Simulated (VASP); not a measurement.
All values below come from PBEsol GGA, VASP's PBE PAW potentials (set 64) (plane waves; VASP).

VASP input:

**INCAR**
```
! general
SYSTEM   =  ZnCdO2
PREC     =  Accurate
ENCUT    =  520
LREAL    =  .False.
LASPH    =  .True.
ICHARG   =  11

! electronic loop
EDIFF    =  1E-7
NELM     =  100
ALGO     =  Normal
LMAXMIX  =  4

! smearing
ISMEAR   =  0
SIGMA    =  0.05

! functional
GGA      =  PS

! output
LWAVE    =  .False.
LCHARG   =  .False.
LORBIT   =  11
```

### KPOINTS
```
k-points along high-symmetry lines
10
Line-mode
Reciprocal
  0.000000   0.000000   0.000000 ! GAMMA
  0.500000   0.000000   0.000000 ! M

  0.500000   0.000000   0.000000 ! M
  0.333333   0.333333   0.000000 ! K

  0.333333   0.333333   0.000000 ! K
  0.000000   0.000000   0.000000 ! GAMMA

  0.000000   0.000000   0.000000 ! GAMMA
  0.000000   0.000000   0.500000 ! A

  0.000000   0.000000   0.500000 ! A
  0.500000   0.000000   0.500000 ! L

  0.500000   0.000000   0.500000 ! L
  0.333333   0.333333   0.500000 ! H

  0.333333   0.333333   0.500000 ! H
  0.000000   0.000000   0.500000 ! A

  0.500000   0.000000   0.500000 ! L
  0.500000   0.000000   0.000000 ! M

  0.333333   0.333333   0.500000 ! H
  0.333333   0.333333   0.000000 ! K
```

**POSCAR**
```
ZnCdO2
1
    3.3847619597     0.0000000000    -0.0000000000
   -1.6923809799     2.9312899069     0.0000000000
    0.0000000000    -0.0000000000     5.6178903616
Zn Cd O
1 1 2
Direct
  0.0000000000   0.0000000000   0.9975188494
  0.6666670000   0.3333330000   0.4888514484
  0.6666670000   0.3333330000   0.0975373629
  1.0000000000   0.0000000000   0.6520923393
```

POTCAR, in this order: Zn Cd O (PBE.64 set). Program: vasp_std. Read from the step before: CHGCAR.

The run wrote:

**OUTCAR**
```
 ion  position               nearest neighbor table
   1  0.000  0.000  0.998-   4 1.94   3 2.03   3 2.03   3 2.03   2 3.38   2 3.38   2 3.38
   2  0.667  0.333  0.489-   4 2.16   4 2.16   4 2.16   3 2.20   1 3.38   1 3.38   1 3.38
   3  0.667  0.333  0.098-   1 2.03   1 2.03   1 2.03   2 2.20
   4  0.000  0.000  0.652-   1 1.94   2 2.16   2 2.16   2 2.16
  LATTYP: Found a hexagonal cell.
 ALAT       =     3.3847619597
 C/A-ratio  =     1.6597593652
 Subroutine PRICEL returns:
 Original cell was already a primitive cell.
 Subroutine GETGRP returns: Found  6 space group operations
The static configuration has the point symmetry C_3v.
The dynamic configuration has the point symmetry C_3v.
 Subroutine INISYM returns: Found  6 space group operations
   k-points           NKPTS =     90   k-points in BZ     NKDIM =     90   number of bands    NBANDS=     22
   number of dos      NEDOS =    301   number of ions     NIONS =      4
   total plane-waves  NPLWV =  32928
   dimension x,y,z NGX =    28 NGY =   28 NGZ =   42
   dimension x,y,z NGXF=    56 NGYF=   56 NGZF=   84
   ions per type =               1   1   2
   PREC   = accura    normal or accurate (medium, high low for compatibility)
   ISTART =      0    job   : 0-new  1-cont  2-samecut
   ICHARG =     11    charge: 1-file 2-atom 10-const
   ISPIN  =      1    spin polarized calculation?
   LNONCOLLINEAR =      F non collinear calculations
...
```

**OSZICAR**
```
       N       E                     dE             d eps       ncg     rms          rms(c)
DAV:   1     0.305900868045E+03    0.30590E+03   -0.19508E+04  3960   0.203E+03
DAV:   2     0.786019311916E+01   -0.29804E+03   -0.28807E+03  4236   0.454E+02
DAV:   3    -0.170581439528E+02   -0.24918E+02   -0.24585E+02  4710   0.134E+02
DAV:   4    -0.174272177831E+02   -0.36907E+00   -0.36846E+00  4344   0.170E+01
DAV:   5    -0.174303537672E+02   -0.31360E-02   -0.31354E-02  4692   0.141E+00
DAV:   6    -0.174304016261E+02   -0.47859E-04   -0.47856E-04  4368   0.151E-01
DAV:   7    -0.174304027670E+02   -0.11409E-05   -0.11409E-05  4764   0.194E-02
DAV:   8    -0.174304028000E+02   -0.32958E-07   -0.33029E-07  3718   0.284E-03
   1 F= -.17430403E+02 E0= -.17428828E+02  d E =-.314906E-02
```

OUTCAR:
```
 val. band max:        0.6907618303   @ k =   0.0000   0.0000   0.0000

 cond. band min:       0.8421003815   @ k =   0.0000   0.0000   0.0556



 k-point     1 :       0.0000    0.0000    0.0000
  band No.  band energies     occupation
      1     -16.7534      2.00000
      2     -16.1890      2.00000
      3      -6.3725      2.00000
      4      -6.3725      2.00000
      5      -6.2923      2.00000
      6      -5.5707      2.00000
      7      -5.5707      2.00000
      8      -4.6677      2.00000
      9      -4.6677      2.00000
     10      -4.4006      2.00000
     11      -3.8683      2.00000
     12      -3.7630      2.00000
     13      -3.7630      2.00000
     14      -0.1522      2.00000
     15      -0.1522      2.00000
     16       0.4711      2.00000
     17       0.6459      1.92957
     18       0.6908      1.41034
     19       0.6908      1.41032
     20       5.2515      0.00000
     21       7.7316      0.00000
     22      12.9025      0.00000

 k-point     2 :       0.0556    0.0000    0.0000
  band No.  band energies     occupation
      1     -16.7406      2.00000
      2     -16.1841      2.00000
      3      -6.3722      2.00000
      4      -6.3574      2.00000
      5      -6.2765      2.00000
      6      -5.5839      2.00000
      7      -5.5722      2.00000
      8      -4.6726      2.00000
      9      -4.6558      2.00000
     10      -4.3774      2.00000
     11      -3.8706      2.00000
     12      -3.7629      2.00000
     13      -3.7532      2.00000
     14      -0.2914      2.00000
     15      -0.1887      2.00000
     16       0.2535      2.00000
     17       0.4948      2.00000
     18       0.6753      1.67185
     19       1.1092      0.00000
     20       5.3666      0.00000
     21       7.7609      0.00000
     22      12.5472      0.00000

 k-point     3 :       0.1111    0.0000    0.0000
  band No.  band energies     occupation
      1     -16.7035      2.00000
      2     -16.1705      2.00000
...
```

The density is held fixed in this step, so its total energy and stress have no physical meaning. The printed band edges don't mark a gap either: with 36 electrons, 18 bands would be full in an insulator, but bands 18 and 19 touch at Γ and are both partly filled, so PBEsol gives no gap here. Semilocal functionals like this one typically underestimate the gaps of such oxides and can close them.

The structure comes from a computed database's ZnCdO2 entry (P3m1); how it stands against other phases isn't given here. It was relaxed first, which changed the volume by -5 %.
